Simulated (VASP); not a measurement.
Data:

```yaml
crystal:
  lattice:
    - [0.00000, 2.91323, 2.91323]
    - [2.91323, 0.00000, 2.91323]
    - [2.91323, 2.91323, 0.00000]
  atoms:
    - { symbol: Cd, position: [0.00000, 0.00000, 0.00000] }
    - { symbol: S, position: [0.25000, 0.25000, 0.25000] }
```

Calculation: PBEsol GGA, VASP's PBE PAW potentials (set 64) (plane waves; VASP). Run with 480 eV cut-off, 10×10×10 Γ-centred mesh, Gaussian smearing of 0.050 eV, potentials Cd S.

Stress in GPa, positive for a compressed cell; the cube axes lie along x, y and z, and the ions stay on their sites.

```json
[
 {"strain": "none", "σxx": "0.30", "σyy": "0.30", "σzz": "0.30"},
 {"strain": "εzz = +0.5 %", "σxx": "0.02", "σyy": "0.02", "σzz": "-0.08"},
 {"strain": "εzz = -0.5 %", "σxx": "0.59", "σyy": "0.59", "σzz": "0.68"},
 {"strain": "εzz = +1.0 %", "σxx": "-0.25", "σyy": "-0.25", "σzz": "-0.45"},
 {"strain": "εzz = -1.0 %", "σxx": "0.88", "σyy": "0.88", "σzz": "1.06"},
 {"strain": "εzz = +1.5 %", "σxx": "-0.51", "σyy": "-0.51", "σzz": "-0.82"},
 {"strain": "εzz = -1.5 %", "σxx": "1.19", "σyy": "1.19", "σzz": "1.45"},
 {"strain": "εzz = +2.0 %", "σxx": "-0.76", "σyy": "-0.76", "σzz": "-1.18"},
 {"strain": "εzz = -2.0 %", "σxx": "1.51", "σyy": "1.51", "σzz": "1.84"}
]
```

Fit C11 and C12 to these rows, and predict the stress for εzz = -3.0 %.

Least squares on Δσ_i = −C11 ε_i − C12 (ε_j + ε_k) over all components shown gives C11 = 76 GPa and C12 = 57 GPa, and so σxx, σyy, σzz = 2.00, 2.00, 2.57 GPa. The run gave 2.17, 2.17, 2.64 GPa; the difference holds the non-linear terms and numerical noise.

Left out are shears, moved atoms, failed runs and, from the fit, strains over 2.5 %.

The compound is CdS in the zinc blende structure, a metastable form; wurtzite is the usual one.
